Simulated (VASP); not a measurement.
Write the native input for VASP 6.6.1 that does the following.

```
Task                   : single point
Functional             : PBE
Potentials or basis    : VASP PAW PBE potentials, release 64 (I, N, Ca_sv)
Cutoff                 : 520 eV
k mesh                 : 4 × 4 × 1
Occupations            : fermi-dirac, width 0.1 eV
Spin                   : no spin polarisation
Dipole correction      : no
Further INCAR settings : ALGO = Fast; EDIFF = 1e-06; NBANDS = 38
```

The structure of Ca4IN2 (a cell with a defect) lies in POSCAR:

```
Ca4IN2
1.0
    1.9684820000      3.4498010000     -0.0260630000
   -1.9648670000      3.4477140000     -0.0007800000
   -0.1446500000     -0.0886680000     21.9297700000
I N Ca
1 2 4
Direct
    0.6279552059      0.6579066973      0.2419658557
    1.0142947966     -0.0001547920      1.0043705175
    1.0056292106     -0.0617943055      0.4783863905
    0.3470441645      0.3086375190      0.0822641892
    0.6398062027      0.6756727020      0.5885585801
    0.3758396185      0.3274116926      0.4246601715
    0.6316003531      0.6768234012      0.9138815100
```

The cell was built by a generator and needn't be a form met in nature.

These files were run (other wordings do the same):

INCAR

```
SYSTEM = Ca4IN2
PREC     = Accurate       ! precision mode
ENCUT    = 520            ! plane-wave cutoff, eV
EDIFF    = 1E-6           ! SCF threshold, eV
ISMEAR   = -1             ! smearing method
SIGMA    = 0.1            ! smearing width, eV
LREAL    = .False.        ! projectors in reciprocal space
LASPH    = .True.         ! aspherical terms in the spheres
NELM     = 60             ! most SCF steps
ALGO     = Fast           ! electronic algorithm
ISIF     = 2              ! what is computed and relaxed
LWAVE    = .False.        ! write WAVECAR
LCHARG   = .False.        ! write CHGCAR
GGA      = PE             ! functional
NBANDS   = 38             ! bands
```

KPOINTS

```
Automatic mesh
0
Gamma
  4 4 1
  0 0 0
```

Potentials or basis: VASP PAW PBE potentials, release 64 (I, N, Ca_sv).

The run is started by

```sh
$ cat potpaw_PBE.64/I/POTCAR potpaw_PBE.64/N/POTCAR potpaw_PBE.64/Ca_sv/POTCAR > POTCAR
$ mpirun -np 1 vasp_std > vasp.out
```

It gave:

| Quantity | Value |
| --- | --- |
| Pressure | -6.4 GPa |
| Largest force | 2.557 eV/Å |
| Band gap on the k mesh | none (metal or under the smearing width) |

Caveat: the k mesh is coarse (spacing up to 0.46 Å⁻¹), so the values aren't converged; an odd number of electrons without spin polarisation forces a metal; a magnetic or distorted state may lie lower.

Wall time 3.2 min on 1 thread of Intel(R) Xeon(R) 6975P-C (Granite Rapids), on a shared host, peak memory 0.44 GiB.
